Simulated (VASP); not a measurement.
Calculation: PBE GGA, VASP's PBE PAW potentials (set 64) (plane waves; VASP).

Input for VASP

INCAR:
```
! general
SYSTEM  = GaAs(110) slab
PREC    = Normal
ENCUT   = 400   ! plane-wave cut-off (eV)
LREAL   = F   ! projection in real space or not
LASPH   = T   ! aspherical one-centre terms

! electronic loop
EDIFF   = 1E-6   ! SCF stop (eV)
NELM    = 100   ! most electronic steps
NELMIN  = 4
ALGO    = Normal
LMAXMIX = 4   ! l cut-off of mixed one-centre charges

! smearing
ISMEAR  = 0
SIGMA   = 0.05   ! width (eV)

! functional
GGA     = PE   ! PBE

! output
LWAVE   = F
LCHARG  = F
LORBIT  = 11   ! lm-projected
LVHAR   = T

! other
LDIPOL  = T
IDIPOL  = 3
DIPOL   = 0.5 0.5 0.5
```

### KPOINTS
```
Automatic mesh
0
Gamma
4 5 1
0 0 0
```

### POSCAR
```
GaAs(110) slab
1
    5.7464541566     0.0000000000     0.0000000000
    0.0000000000     4.0633563829     0.0000000000
    0.0000000000     0.0000000000    27.4461431477
Ga As
6 6
Direct
  0.9448497210   0.0000000000   0.6688604131
  0.5204033284   0.5000000000   0.6150993091
  0.0158038490   0.0000000000   0.5354855935
  0.5158038490   0.5000000000   0.4645144065
  0.0204033284   0.0000000000   0.3849006909
  0.4448497210   0.5000000000   0.3311395869
  0.2689322820   0.0000000000   0.6102671449
  0.7360617994   0.5000000000   0.6946622758
  0.2639490202   0.0000000000   0.4612723945
  0.7639490202   0.5000000000   0.5387276055
  0.2360617994   0.0000000000   0.3053377242
  0.7689322820   0.5000000000   0.3897328551
```

POTCAR, in this order: Ga_d As (PBE.64 set). Program: vasp_std. Read from the step before: WAVECAR.

Output of the run:

**OUTCAR**
```
 ion  position               nearest neighbor table
   1  0.945  0.000  0.669-   7 2.46   8 2.46   8 2.46
   2  0.520  0.500  0.615-   7 2.50   7 2.50   8 2.51  10 2.52
   3  0.016  0.000  0.535-   9 2.49  10 2.50  10 2.50   7 2.52
   4  0.516  0.500  0.465-  10 2.49   9 2.50   9 2.50  12 2.52
   5  0.020  0.000  0.385-  12 2.50  12 2.50  11 2.51   9 2.52
   6  0.445  0.500  0.331-  12 2.46  11 2.46  11 2.46
   7  0.269  0.000  0.610-   1 2.46   2 2.50   2 2.50   3 2.52
   8  0.736  0.500  0.695-   1 2.46   1 2.46   2 2.51
   9  0.264  0.000  0.461-   3 2.49   4 2.50   4 2.50   5 2.52
  10  0.764  0.500  0.539-   4 2.49   3 2.50   3 2.50   2 2.52
  11  0.236  0.000  0.305-   6 2.46   6 2.46   5 2.51
  12  0.769  0.500  0.390-   6 2.46   5 2.50   5 2.50   4 2.52
  LATTYP: Found a simple orthorhombic cell.
 ALAT       =     4.0633563829
 B/A-ratio  =     1.4142136734
 C/A-ratio  =     6.7545498257
 Subroutine PRICEL returns:
 Original cell was already a primitive cell.
 Subroutine GETGRP returns: Found  4 space group operations
The static configuration has the point symmetry C_1h.
 The point group associated with its full space group is C_2v.
The dynamic configuration has the point symmetry C_1h.
 Subroutine INISYM returns: Found  4 space group operations
 Subroutine IBZKPT returns following result:
...
```

### OSZICAR
```
       N       E                     dE             d eps       ncg     rms          rms(c)
DAV:   1    -0.479370600611E+02   -0.47937E+02   -0.81180E-05  1400   0.153E-01    0.682E-03
DAV:   2    -0.479370554637E+02    0.45974E-05   -0.34254E-05  1368   0.819E-02    0.273E-03
DAV:   3    -0.479370558149E+02   -0.35113E-06   -0.13574E-05  1600   0.202E-02    0.241E-03
DAV:   4    -0.479370558372E+02   -0.22348E-07   -0.14340E-06   784   0.137E-02
   1 F= -.47937056E+02 E0= -.47937056E+02  d E =-.193697E-14
```

OUTCAR:
```
------------------------ aborting loop because EDIFF is reached ----------------------------------------
  FORCE on cell =-STRESS in cart. coord.  units (eV):
  Direction    XX          YY          ZZ          XY          YZ          ZX
  --------------------------------------------------------------------------------------
  Total       -1.4538850     -2.1150632     -0.7255000      0.0000000      0.0000000      0.0000000
  in kB       -3.6347493     -5.2877115     -1.8137683      0.0000000      0.0000000      0.0000000
  external PRESSURE =      -3.5787430 kB  Pullay stress =       0.0000000 kB
  volume of cell :      640.86
      direct lattice vectors                 reciprocal lattice vectors
     5.746454157  0.000000000  0.000000000     0.174020356  0.000000000  0.000000000
     0.000000000  4.063356383  0.000000000     0.000000000  0.246101967  0.000000000
     0.000000000  0.000000000 27.446143148     0.000000000  0.000000000  0.036434992
 POSITION                                       TOTAL-FORCE (eV/Angst)
 -----------------------------------------------------------------------------------
      5.42954      0.00000     18.35764        -0.001397      0.000000     -0.011329
      2.99047      2.03168     16.88210         0.002058      0.000000      0.003168
      0.09082      0.00000     14.69701         0.004539      0.000000      0.006428
      2.96404      2.03168     12.74913         0.004539      0.000000     -0.006428
      0.11725      0.00000     10.56404         0.002058      0.000000     -0.003168
      2.55631      2.03168      9.08850        -0.001397      0.000000      0.011329
      1.54541      0.00000     16.74948        -0.009810      0.000000     -0.002915
      4.22975      2.03168     19.06580         0.008833      0.000000     -0.024419
      1.51677      0.00000     12.66015        -0.004223      0.000000      0.003772
      4.39000      2.03168     14.78599        -0.004223      0.000000     -0.003772
      1.35652      0.00000      8.38034         0.008833      0.000000      0.024419
      4.41863      2.03168     10.69666        -0.009810      0.000000      0.002915
 -----------------------------------------------------------------------------------
    total drift:                                0.001060     -0.000000     -0.000029
  FREE ENERGIE OF THE ION-ELECTRON SYSTEM (eV)
  ---------------------------------------------------
  free  energy   TOTEN  =       -47.9370558372 eV

  energy  without entropy=      -47.9370558372  energy(sigma->0) =      -47.93705584

 total charge

# of ion       s       p       d       tot
------------------------------------------
    1        0.951   0.653   9.969  11.573
    2        0.881   0.737   9.985  11.602
    3        0.884   0.745   9.984  11.612
    4        0.884   0.745   9.984  11.612
    5        0.881   0.737   9.985  11.602
    6        0.951   0.653   9.969  11.573
    7        1.217   1.556   0.028   2.801
    8        1.263   1.464   0.024   2.751
    9        1.216   1.554   0.028   2.797
   10        1.216   1.554   0.028   2.797
   11        1.263   1.464   0.024   2.751
   12        1.217   1.556   0.028   2.801
--------------------------------------------------
tot         12.824  13.418  60.033  86.274
```
(Selected blocks of OUTCAR.)

The cell is a thin slab with vacuum, built from GaAs (zinc blende): (110) face.
